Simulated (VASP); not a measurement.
These are PBE GGA, VASP's PBE PAW potentials (set 64) (plane waves; VASP) values and carry that method's errors.

The input files of a VASP run:

POSCAR:
```
Li2Se
1.0
  0.0000000000   2.6241381471   2.6241381471
  2.6241381471   0.0000000000   2.6241381471
  2.6241381471   2.6241381471   0.0000000000
Li Se
2 1
Cart
  1.3120690736   1.3120690736   1.3120690736
  3.9362072207   3.9362072207   3.9362072207
  0.0000000000   0.0000000000   0.0000000000
```

File KPOINTS:
```
Automatic mesh
0
Gamma
7 7 7
0 0 0
```

**INCAR**
```
! general
SYSTEM  = Li2Se
PREC    = Accurate
ENCUT   = 620
LREAL   = .FALSE.
LASPH   = .TRUE.

! electronic loop
EDIFF   = 1E-6
NELM    = 100
ALGO    = Normal
LMAXMIX = 4

! smearing
ISMEAR  = 0
SIGMA   = 0.05

! functional
GGA     = PE

! ions
IBRION  = 2
NSW     = 40
ISIF    = 3
EDIFFG  = -0.02
PSTRESS = 300

! output
LWAVE   = .FALSE.
LCHARG  = .FALSE.
```

POTCAR, in this order: Li_sv Se (PBE.64 set). Program: vasp_std.

What VASP printed:

### OSZICAR
```
       N       E                     dE             d eps       ncg     rms          rms(c)
DAV:   1     0.452636355010E+02    0.45264E+02   -0.68477E+03   400   0.143E+03
DAV:   2    -0.426913375099E+01   -0.49533E+02   -0.47682E+02   486   0.218E+02
DAV:   3    -0.982657284734E+01   -0.55574E+01   -0.55342E+01   650   0.587E+01
DAV:   4    -0.100845120249E+02   -0.25794E+00   -0.25775E+00   580   0.124E+01
DAV:   5    -0.100863683963E+02   -0.18564E-02   -0.18563E-02   548   0.123E+00    0.341E+00
DAV:   6    -0.992311959369E+01    0.16325E+00   -0.22789E-01   440   0.235E+00    0.224E+00
DAV:   7    -0.990339323044E+01    0.19726E-01   -0.15694E-01   540   0.214E+00    0.866E-01
DAV:   8    -0.990789110796E+01   -0.44979E-02   -0.17418E-02   496   0.103E+00    0.214E-01
DAV:   9    -0.990784944539E+01    0.41663E-04   -0.49767E-04   544   0.171E-01    0.786E-02
DAV:  10    -0.990794806544E+01   -0.98620E-04   -0.17967E-04   436   0.113E-01    0.222E-02
DAV:  11    -0.990795026544E+01   -0.22000E-05   -0.10472E-05   600   0.326E-02    0.971E-03
DAV:  12    -0.990795284932E+01   -0.25839E-05   -0.15767E-06   438   0.123E-02    0.635E-03
DAV:  13    -0.990795293589E+01   -0.86572E-07   -0.25464E-07   236   0.493E-03
   1 F= -.31408816E+01 E0= -.31408816E+01  d E =-.314088E+01
```

### OUTCAR
```
------------------------ aborting loop because EDIFF is reached ----------------------------------------
  FORCE on cell =-STRESS in cart. coord.  units (eV):
  Direction    XX          YY          ZZ          XY          YZ          ZX
  --------------------------------------------------------------------------------------
  Total        6.7823387      6.7823387      6.7823387      0.0000000      0.0000000      0.0000000
  in kB      300.6768381    300.6768381    300.6768381      0.0000000      0.0000000      0.0000000
  external PRESSURE =       0.6768381 kB  Pullay stress =     300.0000000 kB
  volume of cell :       36.14
      direct lattice vectors                 reciprocal lattice vectors
     0.000000000  2.624138147  2.624138147    -0.190538749  0.190538749  0.190538749
     2.624138147  0.000000000  2.624138147     0.190538749 -0.190538749  0.190538749
     2.624138147  2.624138147  0.000000000     0.190538749  0.190538749 -0.190538749
 POSITION                                       TOTAL-FORCE (eV/Angst)
 -----------------------------------------------------------------------------------
      1.31207      1.31207      1.31207        -0.000000      0.000000      0.000000
      3.93621      3.93621      3.93621         0.000000     -0.000000      0.000000
      0.00000      0.00000      0.00000        -0.000000      0.000000     -0.000000
 -----------------------------------------------------------------------------------
    total drift:                                0.000000     -0.000000      0.000000
  FREE ENERGIE OF THE ION-ELECTRON SYSTEM (eV)
  ---------------------------------------------------
  free  energy   TOTEN  =        -9.9079529359 eV

  energy  without entropy=       -9.9079529359  energy(sigma->0) =       -9.90795294
  enthalpy is  TOTEN    =        -3.1408816436 eV   P V=        6.7670712923

 reached required accuracy - stopping structural energy minimisation
```
(Selected blocks of OUTCAR.)

### OUTCAR
```
 val. band max:        3.9427870340   @ k =   0.0000   0.0000   0.0000

 cond. band min:       6.5014524177   @ k =   0.4286   0.4286   0.0000


 Fermi energy:         4.1591127956

 k-point     1 :       0.0000    0.0000    0.0000
  band No.  band energies     occupation
      1     -40.5566      2.00000
      2     -40.4412      2.00000
      3      -8.8560      2.00000
      4       3.9428      2.00000
      5       3.9428      2.00000
      6       3.9428      2.00000
      7       9.3913      0.00000
      8       9.5293      0.00000
      9       9.5293      0.00000
     10       9.5293      0.00000

 k-point     2 :       0.1429    0.0000    0.0000
  band No.  band energies     occupation
      1     -40.5503      2.00000
      2     -40.4464      2.00000
      3      -8.7389      2.00000
      4       2.6663      2.00000
      5       3.7127      2.00000
      6       3.7127      2.00000
      7       9.6766      0.00000
      8       9.9737      0.00000
      9       9.9737      0.00000
     10      10.8679      0.00000

 k-point     3 :       0.2857    0.0000    0.0000
  band No.  band energies     occupation
      1     -40.5328      2.00000
      2     -40.4606      2.00000
      3      -8.4417      2.00000
      4       0.7346      2.00000
      5       3.2987      2.00000
      6       3.2987      2.00000
      7      10.2634      0.00000
      8      10.2635      0.00000
      9      10.2687      0.00000
     10      12.7213      0.00000

 k-point     4 :       0.4286    0.0000    0.0000
  band No.  band energies     occupation
      1     -40.5081      2.00000
      2     -40.4824      2.00000
      3      -8.1572      2.00000
      4      -0.4858      2.00000
      5       3.0324      2.00000
      6       3.0324      2.00000
      7       9.9293      0.00000
      8       9.9294      0.00000
      9      10.8597      0.00000
     10      13.5036      0.00000

 k-point     5 :       0.1429    0.1429    0.0000
...
```

The compound is Li2Se in the antifluorite structure. It was relaxed first under an external pressure of 30 GPa.
